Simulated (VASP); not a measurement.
Calculation: PBE GGA with D3 dispersion (zero damping), VASP's PBE PAW potentials (set 64) (plane waves; VASP).

Input for VASP

File KPOINTS:
```
Automatic mesh
0
Gamma
8 8 2
0 0 0
```

POSCAR:
```
MoSe2
1
    1.6792852844    -2.9086078644     0.0000000000
    1.6792852844     2.9086078644     0.0000000000
    0.0000000000     0.0000000000    13.2125298416
Mo Se
2 4
Direct
  0.3333330000   0.6666670000   0.2500000000
  0.6666670000   0.3333330000   0.7500000000
  0.3333330000   0.6666670000   0.8791172314
  0.6666670000   0.3333330000   0.3791172314
  0.6666670000   0.3333330000   0.1208827686
  0.3333330000   0.6666670000   0.6208827686
```

**INCAR**
```
SYSTEM  =  MoSe2
ISMEAR  =  0   # Gaussian
NELM  =  100   # most electronic steps
LWAVE  =  .False.
EDIFF  =  1E-7   # SCF stop (eV)
EDIFFG  =  -0.01   # ionic stop
LCHARG  =  .False.
ALGO  =  Normal
SIGMA  =  0.05   # width (eV)
ISIF  =  4
IVDW  =  11   # D3, zero damping
NSW  =  30   # most ionic steps
GGA  =  PE   # PBE
LREAL  =  .False.   # projection in real space or not
IBRION  =  2   # conjugate gradients
LMAXMIX  =  4
PREC  =  Accurate
LASPH  =  .True.   # aspherical one-centre terms
ENCUT  =  520
```

POTCAR, in this order: Mo_sv Se (PBE.64 set). Program: vasp_std.

Output

OSZICAR:
```
...
DAV:   2    -0.173565041725E+02   -0.44457E+03   -0.43521E+03  1590   0.373E+02
DAV:   3    -0.414718388949E+02   -0.24115E+02   -0.23935E+02  1591   0.735E+01
DAV:   4    -0.420481227835E+02   -0.57628E+00   -0.57385E+00  1539   0.104E+01
DAV:   5    -0.420618086994E+02   -0.13686E-01   -0.13679E-01  1611   0.151E+00    0.219E+01
DAV:   6    -0.408966341461E+02    0.11652E+01   -0.22264E+01  1372   0.226E+01    0.768E+00
DAV:   7    -0.402087768715E+02    0.68786E+00   -0.14048E+01  1476   0.161E+01    0.603E+00
DAV:   8    -0.398380199139E+02    0.37076E+00   -0.16653E+00  1608   0.637E+00    0.161E+00
DAV:   9    -0.398414582307E+02   -0.34383E-02   -0.19278E-01  1621   0.205E+00    0.950E-01
DAV:  10    -0.398351874396E+02    0.62708E-02   -0.42171E-02  1616   0.109E+00    0.158E-01
DAV:  11    -0.398355228835E+02   -0.33544E-03   -0.14427E-03  1460   0.209E-01    0.566E-02
DAV:  12    -0.398355214456E+02    0.14379E-05   -0.25170E-04  1664   0.875E-02    0.148E-02
DAV:  13    -0.398355384561E+02   -0.17010E-04   -0.58216E-05  1477   0.430E-02    0.121E-02
DAV:  14    -0.398355393254E+02   -0.86929E-06   -0.96032E-06  1636   0.167E-02    0.152E-03
DAV:  15    -0.398355396123E+02   -0.28699E-06   -0.41613E-07  1291   0.304E-03    0.110E-03
DAV:  16    -0.398355396114E+02    0.92132E-09   -0.75717E-08  1046   0.129E-03
   1 F= -.41547308E+02 E0= -.41547308E+02  d E =-.415473E+02
       N       E                     dE             d eps       ncg     rms          rms(c)
DAV:   1    -0.399000071735E+02   -0.64468E-01   -0.54083E+00  1261   0.112E+01    0.179E+00
DAV:   2    -0.399082485729E+02   -0.82414E-02   -0.29046E-01  1436   0.220E+00    0.692E-01
DAV:   3    -0.399054466566E+02    0.28019E-02   -0.29272E-02  1462   0.889E-01    0.566E-01
DAV:   4    -0.399038071867E+02    0.16395E-02   -0.74093E-03  1586   0.414E-01    0.269E-01
DAV:   5    -0.399037695882E+02    0.37599E-04   -0.11320E-03  1453   0.172E-01    0.617E-02
DAV:   6    -0.399037283553E+02    0.41233E-04   -0.17826E-04  1573   0.720E-02    0.170E-02
DAV:   7    -0.399037310211E+02   -0.26657E-05   -0.12430E-05  1653   0.152E-02    0.512E-03
DAV:   8    -0.399037318800E+02   -0.85892E-06   -0.14658E-06  1630   0.715E-03    0.170E-03
DAV:   9    -0.399037319645E+02   -0.84512E-07   -0.17193E-07  1084   0.228E-03
   2 F= -.41618593E+02 E0= -.41618593E+02  d E =-.712854E-01
       N       E                     dE             d eps       ncg     rms          rms(c)
DAV:   1    -0.399038903621E+02   -0.15848E-03   -0.36434E-02  1254   0.921E-01    0.145E-01
DAV:   2    -0.399039453196E+02   -0.54957E-04   -0.20471E-03  1436   0.184E-01    0.601E-02
DAV:   3    -0.399039308479E+02    0.14472E-04   -0.28210E-04  1490   0.855E-02    0.511E-02
DAV:   4    -0.399039154079E+02    0.15440E-04   -0.60868E-05  1546   0.376E-02    0.243E-02
DAV:   5    -0.399039164705E+02   -0.10626E-05   -0.80004E-06  1515   0.139E-02    0.469E-03
DAV:   6    -0.399039160385E+02    0.43205E-06   -0.12325E-06  1490   0.589E-03    0.155E-03
DAV:   7    -0.399039161512E+02   -0.11267E-06   -0.10240E-07   865   0.146E-03    0.457E-04
DAV:   8    -0.399039161825E+02   -0.31394E-07   -0.22329E-08   809   0.670E-04
   3 F= -.41619021E+02 E0= -.41619021E+02  d E =-.717132E-01
       N       E                     dE             d eps       ncg     rms          rms(c)
DAV:   1    -0.400265116927E+02   -0.12260E+00   -0.55870E+00  1240   0.148E+01    0.204E+00
DAV:   2    -0.399579652834E+02    0.68546E-01   -0.42709E-01  1439   0.348E+00    0.109E+00
DAV:   3    -0.399411244594E+02    0.16841E-01   -0.75589E-02  1458   0.144E+00    0.419E-01
DAV:   4    -0.399356670797E+02    0.54574E-02   -0.23562E-02  1509   0.744E-01    0.227E-01
DAV:   5    -0.399352856993E+02    0.38138E-03   -0.25163E-03  1535   0.239E-01    0.458E-02
DAV:   6    -0.399352921222E+02   -0.64230E-05   -0.21196E-04  1482   0.688E-02    0.228E-02
DAV:   7    -0.399353027823E+02   -0.10660E-04   -0.23066E-05  1542   0.237E-02    0.857E-03
DAV:   8    -0.399353031811E+02   -0.39882E-06   -0.44251E-06  1507   0.121E-02    0.222E-03
DAV:   9    -0.399353034196E+02   -0.23848E-06   -0.32610E-07  1276   0.261E-03    0.137E-03
DAV:  10    -0.399353035064E+02   -0.86866E-07   -0.12022E-07   918   0.208E-03
   4 F= -.41649859E+02 E0= -.41649859E+02  d E =-.308379E-01
       N       E                     dE             d eps       ncg     rms          rms(c)
DAV:   1    -0.401587170676E+02   -0.22341E+00   -0.12386E+01  1240   0.220E+01    0.308E+00
DAV:   2    -0.400060644035E+02    0.15265E+00   -0.10270E+00  1461   0.528E+00    0.165E+00
DAV:   3    -0.399674878409E+02    0.38577E-01   -0.17358E-01  1464   0.219E+00    0.632E-01
DAV:   4    -0.399549107328E+02    0.12577E-01   -0.53071E-02  1479   0.111E+00    0.354E-01
DAV:   5    -0.399539576904E+02    0.95304E-03   -0.57008E-03  1535   0.360E-01    0.676E-02
DAV:   6    -0.399539766353E+02   -0.18945E-04   -0.43697E-04  1476   0.979E-02    0.347E-02
DAV:   7    -0.399540033207E+02   -0.26685E-04   -0.51578E-05  1541   0.357E-02    0.127E-02
DAV:   8    -0.399540050861E+02   -0.17654E-05   -0.87118E-06  1476   0.170E-02    0.326E-03
DAV:   9    -0.399540057318E+02   -0.64571E-06   -0.92556E-07  1430   0.420E-03    0.224E-03
DAV:  10    -0.399540059748E+02   -0.24302E-06   -0.45402E-07  1319   0.363E-03    0.478E-04
DAV:  11    -0.399540059772E+02   -0.24129E-08   -0.53290E-08   894   0.128E-03
   5 F= -.41667159E+02 E0= -.41667159E+02  d E =-.481378E-01
       N       E                     dE             d eps       ncg     rms          rms(c)
DAV:   1    -0.399542847346E+02   -0.27876E-03   -0.13730E-02  1240   0.729E-01    0.989E-02
DAV:   2    -0.399541137891E+02    0.17095E-03   -0.10639E-03  1427   0.171E-01    0.527E-02
DAV:   3    -0.399540732315E+02    0.40558E-04   -0.16344E-04  1488   0.692E-02    0.202E-02
DAV:   4    -0.399540606061E+02    0.12625E-04   -0.57590E-05  1476   0.363E-02    0.105E-02
DAV:   5    -0.399540601948E+02    0.41127E-06   -0.61128E-06  1542   0.115E-02    0.239E-03
DAV:   6    -0.399540602989E+02   -0.10412E-06   -0.63664E-07  1311   0.375E-03    0.123E-03
DAV:   7    -0.399540603784E+02   -0.79493E-07   -0.55660E-08   809   0.132E-03
   6 F= -.41667150E+02 E0= -.41667150E+02  d E =-.481295E-01
       N       E                     dE             d eps       ncg     rms          rms(c)
DAV:   1    -0.399543863793E+02   -0.32608E-03   -0.43166E-02  1275   0.113E+00    0.171E-01
DAV:   2    -0.399543074183E+02    0.78961E-04   -0.28661E-03  1416   0.231E-01    0.760E-02
DAV:   3    -0.399542574644E+02    0.49954E-04   -0.64386E-04  1524   0.128E-01    0.678E-02
DAV:   4    -0.399542187126E+02    0.38752E-04   -0.12546E-04  1539   0.534E-02    0.308E-02
DAV:   5    -0.399542164534E+02    0.22591E-05   -0.17154E-05  1619   0.197E-02    0.735E-03
DAV:   6    -0.399542162413E+02    0.21218E-06   -0.22845E-06  1433   0.838E-03    0.272E-03
DAV:   7    -0.399542160871E+02    0.15415E-06   -0.48650E-07  1367   0.262E-03    0.108E-03
DAV:   8    -0.399542160580E+02    0.29120E-07   -0.45307E-08   767   0.131E-03
   7 F= -.41667267E+02 E0= -.41667267E+02  d E =-.117001E-03
       N       E                     dE             d eps       ncg     rms          rms(c)
DAV:   1    -0.399543079694E+02   -0.91882E-04   -0.68324E-03  1275   0.450E-01    0.679E-02
DAV:   2    -0.399542976918E+02    0.10278E-04   -0.44892E-04  1416   0.914E-02    0.300E-02
DAV:   3    -0.399542918207E+02    0.58712E-05   -0.98886E-05  1500   0.504E-02    0.267E-02
DAV:   4    -0.399542865514E+02    0.52692E-05   -0.19235E-05  1523   0.210E-02    0.123E-02
DAV:   5    -0.399542867553E+02   -0.20381E-06   -0.27493E-06  1613   0.784E-03    0.292E-03
DAV:   6    -0.399542866480E+02    0.10725E-06   -0.33983E-07  1042   0.330E-03    0.108E-03
DAV:   7    -0.399542867223E+02   -0.74331E-07   -0.72194E-08   725   0.130E-03
   8 F= -.41667354E+02 E0= -.41667354E+02  d E =-.203274E-03
```

**OUTCAR**
```
------------------------ aborting loop because EDIFF is reached ----------------------------------------
 Edisp (eV)   -1.71307
  FORCE on cell =-STRESS in cart. coord.  units (eV):
  Direction    XX          YY          ZZ          XY          YZ          ZX
  --------------------------------------------------------------------------------------
  Total      -1.15620    -1.15620    -1.19013     0.00000     0.00000     0.00000
  in kB     -14.35214   -14.35215   -14.77340     0.00000     0.00000     0.00000
  external pressure =      -14.49 kB  Pullay stress =        0.00 kB
  volume of cell :      129.07
      direct lattice vectors                 reciprocal lattice vectors
     1.656384884 -2.868943076 -0.000000000     0.301862209 -0.174280209  0.000000000
     1.656384884  2.868943076  0.000000000     0.301862209  0.174280209 -0.000000000
    -0.000000000  0.000000000 13.580396428     0.000000000 -0.000000000  0.073635553
  FREE ENERGIE OF THE ION-ELECTRON SYSTEM (eV)
  ---------------------------------------------------
  free  energy   TOTEN  =       -41.6673535718 eV

  energy  without entropy=      -41.6673535718  energy(sigma->0) =      -41.66735357

 reached required accuracy - stopping structural energy minimisation
```
(Selected blocks of OUTCAR.)

File CONTCAR:
```
MoSe2
   1.00000000000000
     1.6563848839544004   -2.8689430760806367   -0.0000000000000000
     1.6563848839544004    2.8689430760806367    0.0000000000000000
    -0.0000000000000000    0.0000000000000000   13.5803964279968419
  Mo              Se
     2     4
Direct
     0.3333330000000032    0.6666669999999968    0.2500000000000000
     0.6666669999999968    0.3333330000000032    0.7500000000000000
     0.3333330000000032    0.6666669999999968    0.8730793415580630
     0.6666669999999968    0.3333330000000032    0.3730793415580631
     0.6666669999999968    0.3333330000000032    0.1269206584419370
     0.3333330000000032    0.6666669999999968    0.6269206584419370
```

The compound is MoSe2 in the 2H layered structure. This cell is one point of a volume scan, at 1.06 of the reference volume. Symmetry was kept, so distortions that lower it aren't found.
